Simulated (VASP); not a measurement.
# Cr2B3 (P6/mmm) in VASP: single point with PBE

Aim: the single point of Cr2B3 with PBE.

Everything below comes from runs of VASP 6.6.1. Logs are shortened: lines on timing, memory, paths and dates and some standing lists are left out, and cuts for length are marked.

## Step 1: The cell of the first run

It takes space group P6/mmm (No. 191, hexagonal). Conventional cell: a = 3.991 Å, b = 3.991 Å, c = 3.613 Å, α = 90.00°, β = 90.00°, γ = 120.00°. Within 2.8 Å of Cr (site symmetry -6m2) lie 6 B at 2.14 Å and 3 Cr at 2.30 Å. B (site symmetry mmm) has 4 B at 2.00 Å and 4 Cr at 2.14 Å within 2.6 Å.

The cell was generated, and may not be a known phase.

## Step 2: Single point, PBE, collinear spin, ferromagnetic start

INCAR

```
SYSTEM = Cr2B3
PREC = Accurate
ENCUT = 700
EDIFF = 1E-6
ISMEAR = 0
SIGMA = 0.1
LREAL = .False.
LASPH = .True.
NELM = 200
ALGO = Normal
ISIF = 2
LWAVE = .False.
LCHARG = .False.
ISPIN = 2
MAGMOM = 3 3 0 0 0
LORBIT = 11
LMAXMIX = 4
GGA = PE
NBANDS = 30
GGA_COMPAT = .False.
```

KPOINTS

```
Automatic mesh
0
Gamma
  6 6 4
  0 0 0
```

POSCAR

```
Cr2B3
1.0
    3.9910109370     -0.0000000033      0.0000000000
   -1.9955054657      3.4563168599      0.0000000000
    0.0000000000      0.0000000000      3.6127107301
Cr B
2 3
Direct
    0.3333333333      0.6666666667      0.0000000000
    0.6666666667      0.3333333333      0.0000000000
    0.5000000000      0.0000000000      0.5000000000
    0.0000000000      0.5000000000      0.5000000000
    0.5000000000      0.5000000000      0.5000000000
```

Potentials or basis: VASP PAW PBE potentials, release 64 (Cr_sv, B).

On the command line:

```console
cat potpaw_PBE.64/Cr_sv/POTCAR potpaw_PBE.64/B/POTCAR > POTCAR
mpirun -np 1 vasp_std > vasp.out
```

OUTCAR:

```text
SYSTEM = Cr2B3
   PREC = Accurate
   ENCUT = 700
   EDIFF = 1E-6
   ISMEAR = 0
   LREAL = .False.
   LASPH = .True.
   NELM = 200
   ISIF = 2
   ISPIN = 2
   LORBIT = 11
   GGA = PE

 ion  position               nearest neighbor table
   1  0.333  0.667  0.000-   4 2.14   4 2.14   3 2.14   3 2.14   5 2.14   5 2.14   2 2.30   2 2.30
                             2 2.30
   2  0.667  0.333  0.000-   4 2.14   4 2.14   3 2.14   3 2.14   5 2.14   5 2.14   1 2.30   1 2.30
                             1 2.30
   3  0.500  0.000  0.500-   4 2.00   4 2.00   5 2.00   5 2.00   1 2.14   2 2.14   1 2.14   2 2.14

   4  0.000  0.500  0.500-   3 2.00   3 2.00   5 2.00   5 2.00   1 2.14   2 2.14   1 2.14   2 2.14

   5  0.500  0.500  0.500-   4 2.00   4 2.00   3 2.00   3 2.00   1 2.14   2 2.14   1 2.14   2 2.14

  LATTYP: Found a hexagonal cell.
 ALAT       =     3.9910109370
 C/A-ratio  =     0.9052119343

  Lattice vectors:

 A1 = (   3.9910109370,  -0.0000000033,   0.0000000000)
 A2 = (  -1.9955054657,   3.4563168599,   0.0000000000)
 A3 = (   0.0000000000,   0.0000000000,   3.6127107301)

Analysis of symmetry for initial positions (statically):
=====================================================================
 Subroutine PRICEL returns:
 Original cell was already a primitive cell.

 Routine SETGRP: Setting up the symmetry group for a
 hexagonal supercell.

 Subroutine GETGRP returns: Found 24 space group operations
 (whereof 24 operations were pure point group operations)
 out of a pool of 24 trial point group operations.

The static configuration has the point symmetry D_6h.

Analysis of symmetry for dynamics (positions and initial velocities):
=====================================================================
 Subroutine PRICEL returns:
 Original cell was already a primitive cell.

 Routine SETGRP: Setting up the symmetry group for a
 hexagonal supercell.

 Subroutine GETGRP returns: Found 24 space group operations
 (whereof 24 operations were pure point group operations)
 out of a pool of 24 trial point group operations.

The dynamic configuration has the point symmetry D_6h.

Analysis of structural, dynamic, and magnetic symmetry:
=====================================================================
 Subroutine PRICEL returns:
 Original cell was already a primitive cell.

 Routine SETGRP: Setting up the symmetry group for a
 hexagonal supercell.

 Subroutine GETGRP returns: Found 24 space group operations
 (whereof 24 operations were pure point group operations)
 out of a pool of 24 trial point group operations.

The overall configuration has the point symmetry D_6h.

 Subroutine INISYM returns: Found 24 space group operations
 (whereof 24 operations are pure point group operations),
 and found     1 'primitive' translations

----------------------------------------------------------------------------------------

                                     Primitive cell

  volume of cell :      49.8344

  direct lattice vectors                    reciprocal lattice vectors
     3.991010937 -0.000000003  0.000000000     0.250563082  0.144662663  0.000000000
    -1.995505466  3.456316860  0.000000000     0.000000000  0.289325325  0.000000000
     0.000000000  0.000000000  3.612710730     0.000000000  0.000000000  0.276800462

  length of vectors
     3.991010937  3.991010937  3.612710730     0.289325325  0.289325325  0.276800462

  position of ions in fractional coordinates (direct lattice)
     0.333333333  0.666666667  0.000000000
     0.666666667  0.333333333  0.000000000
     0.500000000  0.000000000  0.500000000
     0.000000000  0.500000000  0.500000000
     0.500000000  0.500000000  0.500000000

  ion indices of the primitive-cell ions
   primitive index   ion index
                 1           1
                 2           2
                 3           3
                 4           4
                 5           5

----------------------------------------------------------------------------------------

 KPOINTS: Automatic mesh

Automatic generation of k-mesh.
 Grid dimensions read from file:
 generate k-points for:    6    6    4

 Generating k-lattice:

  Cartesian coordinates                     Fractional coordinates (reciprocal lattice)
     0.041760514  0.024110444  0.000000000     0.166666667  0.000000000  0.000000000
     0.000000000  0.048220888  0.000000000     0.000000000  0.166666667  0.000000000
     0.000000000  0.000000000  0.069200116     0.000000000  0.000000000  0.250000000

  Length of vectors
     0.048220888  0.048220888  0.069200116

  Shift w.r.t. Gamma in fractional coordinates (k-lattice)
     0.000000000  0.000000000  0.000000000

 Subroutine IBZKPT returns following result:
 ===========================================

 Found     21 irreducible k-points:

 Following reciprocal coordinates:
            Coordinates               Weight
  0.000000  0.000000  0.000000      1.000000
  0.166667  0.000000  0.000000      6.000000
  0.333333 -0.000000  0.000000      6.000000
  0.500000  0.000000  0.000000      3.000000
  0.166667  0.166667  0.000000      6.000000
  0.333333  0.166667  0.000000     12.000000
[... 13 lines left out ...]
  0.333333  0.166667  0.500000     12.000000
  0.333333  0.333333  0.500000      2.000000
   k-points           NKPTS =     21   k-points in BZ     NKDIM =     21   number of bands    NBANDS=     30
   number of dos      NEDOS =    301   number of ions     NIONS =      5
   total plane-waves  NPLWV =  41472
   dimension x,y,z NGX =    36 NGY =   36 NGZ =   32
   dimension x,y,z NGXF=    72 NGYF=   72 NGZF=   64
   ions per type =               2   3
   NGX,Y,Z   is equivalent  to a cutoff of  15.00, 15.00, 14.73 a.u.
   NGXF,Y,Z  is equivalent  to a cutoff of  29.99, 29.99, 29.45 a.u.
 SYSTEM =  Cr2B3
   PREC   = accura    normal or accurate (medium, high low for compatibility)
   ISTART =      0    job   : 0-new  1-cont  2-samecut
   ICHARG =      2    charge: 1-file 2-atom 10-const
   ISPIN  =      2    spin polarized calculation?
   LNONCOLLINEAR =      F non collinear calculations
   LSORBIT =      F    spin-orbit coupling
   LASPH  =      T    aspherical Exc in radial PAW
   ENCUT  =  700.0 eV  51.45 Ry    7.17 a.u.   8.61  8.61  7.79*2*pi/ulx,y,z
   NELM   =    200;   NELMIN=  2; NELMDL= -5     # of ELM steps
   EDIFF  = 0.1E-05   stopping-criterion for ELM
   LREAL  =      F    real-space projection
[... 7 lines left out ...]
   TEBEG  =    0.0;   TEEND  =   0.0 temperature during run
   PSTRESS=    0.0 pullay stress
   NELECT =      37.0000    total number of electrons
   NUPDOWN=      -1.0000    fix difference up-down
   EMIN   =  10.00;   EMAX   =-10.00  energy-range for DOS
   EFERMI =   0.00;   METHOD = LEGACY
   ISMEAR =     0;   SIGMA  =   0.10  broadening in eV -4-tet -1-fermi 0-gaus
   EFERMI_NEDOS =   21; number of points for ismear=-14 and -15
   IALGO  =     38    algorithm
   IMIX   =      4    mixing-type and parameters
     AMIX     =   0.40;   BMIX     =  1.00
     AMIX_MAG =   1.60;   BMIX_MAG =  1.00
  volume/ion in A,a.u.               =       9.97        67.26
  Fermi-wavevector in a.u.,A,eV,Ry     =   1.482400  2.801331 29.898951  2.197511
  Thomas-Fermi vector in A             =   2.596191
   LORBIT       =     11    0 simple, 1 ext, 2 COOP (PROOUT), +10 PAW based schemes
   GGA     = PE    functional components
   LHFCALC =     F    Hartree Fock is set to
   AEXX    =    0.0000 exact exchange contribution
   IVDW    =     0    specifies the selected vdW correction
   LEPSILON=     F    determine dielectric tensor
   LRPA    =     F    only Hartree local field effects (RPA)
 spin polarized calculation
 Gauss-broadening in eV      SIGMA  =   0.10
  energy-cutoff  :      700.00
  volume of cell :       49.83
 maximum number of plane-waves:      2128
 NGX is ok and might be reduce to    36
   NGX = 17   NGY = 17   NGZ = 15

 number of electron      37.0000002 magnetization       0.0035634

 number of electron      37.0000002 magnetization      -0.0000747

 Free energy of the ion-electron system (eV)
  ---------------------------------------------------
  ext. energy  EPLUGINS =         0.00000000
  ---------------------------------------------------
  free energy    TOTEN  =       -38.09230385 eV

  energy without entropy =      -38.08097403  energy(sigma->0) =      -38.08663894

 E-fermi :   8.6182     XC(G=0): -12.0068

 val. band max:        8.6166548687   @ k =   0.3333  -0.0000   0.5000
 cond. band min:       8.7090937501   @ k =   0.5000   0.0000   0.5000
 fundamental gap:      0.0924388814
 Fermi energy:         8.6181800839

 spin component 1

 k-point     1 :       0.0000    0.0000    0.0000
  band No.  band energies     occupation
      1     -63.0404      1.00000
      2     -62.7628      1.00000
      3     -34.5896      1.00000
      4     -34.5896      1.00000
      5     -34.5270      1.00000
      6     -34.2969      1.00000
[... 22 lines left out ...]
     29      17.5791      0.00000
     30      20.9129      0.00000

 k-point     2 :       0.1667    0.0000    0.0000
  band No.  band energies     occupation
      1     -63.0243      1.00000
      2     -62.7795      1.00000
      3     -34.6066      1.00000
      4     -34.5539      1.00000
      5     -34.5135      1.00000
      6     -34.3105      1.00000
[... 22 lines left out ...]
     29      17.5576      0.00000
     30      20.1098      0.00000

 k-point     3 :       0.3333   -0.0000    0.0000
  band No.  band energies     occupation
      1     -62.9825      1.00000
      2     -62.8223      1.00000
      3     -34.6383      1.00000
      4     -34.4785      1.00000
      5     -34.4672      1.00000
      6     -34.3457      1.00000
[... 560 lines left out ...]
      6     -34.3728      1.00000
[... 22 lines left out ...]
     29      17.6878      0.00000
     30      18.7809      0.00000

 k-point    21 :       0.3333    0.3333    0.5000
  band No.  band energies     occupation
      1     -62.9020      1.00000
      2     -62.9020      1.00000
      3     -34.6858      1.00000
      4     -34.4328      1.00000
      5     -34.4328      1.00000
      6     -34.2184      1.00000
[... 22 lines left out ...]
     29      18.8068      0.00000
     30      18.8493      0.00000
 Fermi energy:         8.6181800839

 spin component 2

 k-point     1 :       0.0000    0.0000    0.0000
  band No.  band energies     occupation
      1     -63.0404      1.00000
      2     -62.7628      1.00000
      3     -34.5896      1.00000
      4     -34.5896      1.00000
      5     -34.5270      1.00000
      6     -34.2969      1.00000
[... 22 lines left out ...]
     29      17.5792      0.00000
     30      20.9128      0.00000

 k-point     2 :       0.1667    0.0000    0.0000
  band No.  band energies     occupation
      1     -63.0243      1.00000
      2     -62.7794      1.00000
      3     -34.6066      1.00000
      4     -34.5539      1.00000
      5     -34.5135      1.00000
      6     -34.3105      1.00000
[... 22 lines left out ...]
     29      17.5577      0.00000
     30      20.1098      0.00000

 k-point     3 :       0.3333   -0.0000    0.0000
  band No.  band energies     occupation
      1     -62.9825      1.00000
      2     -62.8222      1.00000
      3     -34.6383      1.00000
      4     -34.4785      1.00000
      5     -34.4672      1.00000
      6     -34.3457      1.00000
[... 583 lines left out ...]
     29      17.6879      0.00000
     30      18.7810      0.00000

 k-point    21 :       0.3333    0.3333    0.5000
  band No.  band energies     occupation
      1     -62.9020      1.00000
      2     -62.9020      1.00000
      3     -34.6858      1.00000
      4     -34.4328      1.00000
      5     -34.4328      1.00000
      6     -34.2184      1.00000
[... 22 lines left out ...]
     29      18.8068      0.00000
     30      18.8076      0.00000

------------------------ aborting loop because EDIFF is reached ----------------------------------------

  FORCE on cell =-STRESS in cart. coord.  units (eV):
  Direction    XX          YY          ZZ          XY          YZ          ZX
  --------------------------------------------------------------------------------------
  -------------------------------------------------------------------------------------
  Total       -0.0355894     -0.0355894     -0.2404221      0.0000000      0.0000000     -0.0000000
  in kB       -1.1442002     -1.1442002     -7.7295712      0.0000000      0.0000000     -0.0000000
  external PRESSURE =      -3.3393239 kB  Pullay stress =       0.0000000 kB

 VOLUME and BASIS-vectors are now :
 -----------------------------------------------------------------------------
  energy-cutoff  :      700.00
  volume of cell :       49.83
      direct lattice vectors                 reciprocal lattice vectors
     3.991010937 -0.000000003  0.000000000     0.250563082  0.144662663  0.000000000
    -1.995505466  3.456316860  0.000000000     0.000000000  0.289325325  0.000000000
     0.000000000  0.000000000  3.612710730     0.000000000  0.000000000  0.276800462

 POSITION                                       TOTAL-FORCE (eV/Angst)
 -----------------------------------------------------------------------------------
      0.00000      2.30421      0.00000        -0.000000      0.000000      0.000000
      1.99551      1.15211      0.00000         0.000000     -0.000000      0.000000
      1.99551     -0.00000      1.80636        -0.000000      0.000000      0.000000
     -0.99775      1.72816      1.80636        -0.000000      0.000000      0.000000
      0.99775      1.72816      1.80636        -0.000000      0.000000      0.000000
 -----------------------------------------------------------------------------------
    total drift:                               -0.000000      0.000000      0.000000

  FREE ENERGIE OF THE ION-ELECTRON SYSTEM (eV)
  ---------------------------------------------------
  free  energy   TOTEN  =       -38.0923038472 eV

  energy  without entropy=      -38.0809740302  energy(sigma->0) =      -38.08663894

 total charge

# of ion       s       p       d       tot
------------------------------------------
    1        2.201   6.041   3.661  11.903
    2        2.201   6.041   3.661  11.903
    3        0.689   1.135   0.000   1.825
    4        0.689   1.135   0.000   1.825
    5        0.689   1.135   0.000   1.825
--------------------------------------------------
tot          6.471  15.487   7.322  29.280

 magnetization (x)

# of ion       s       p       d       tot
------------------------------------------
    1       -0.000  -0.000  -0.000  -0.000
    2       -0.000  -0.000  -0.000  -0.000
    3        0.000   0.000   0.000   0.000
    4        0.000   0.000   0.000   0.000
    5        0.000   0.000   0.000   0.000
--------------------------------------------------
tot         -0.000   0.000  -0.000  -0.000
```

It took 1.8 min on 1 thread of Intel Xeon Platinum 8259CL at 2.50GHz (Skylake/Cascade Lake), shared host; peak memory 0.26 GiB.

What came out:

```yaml
Free_energy: -38.0923 eV
Pressure: -0.3 GPa
Net_moment: 0.00 μB per cell
Valence_electrons_inside_the_program's_atomic_spheres: Cr 11.90; B 1.82
```

Caveat: the k points lie up to 0.43 Å⁻¹ apart; the moments typed at the start vanished in this run.
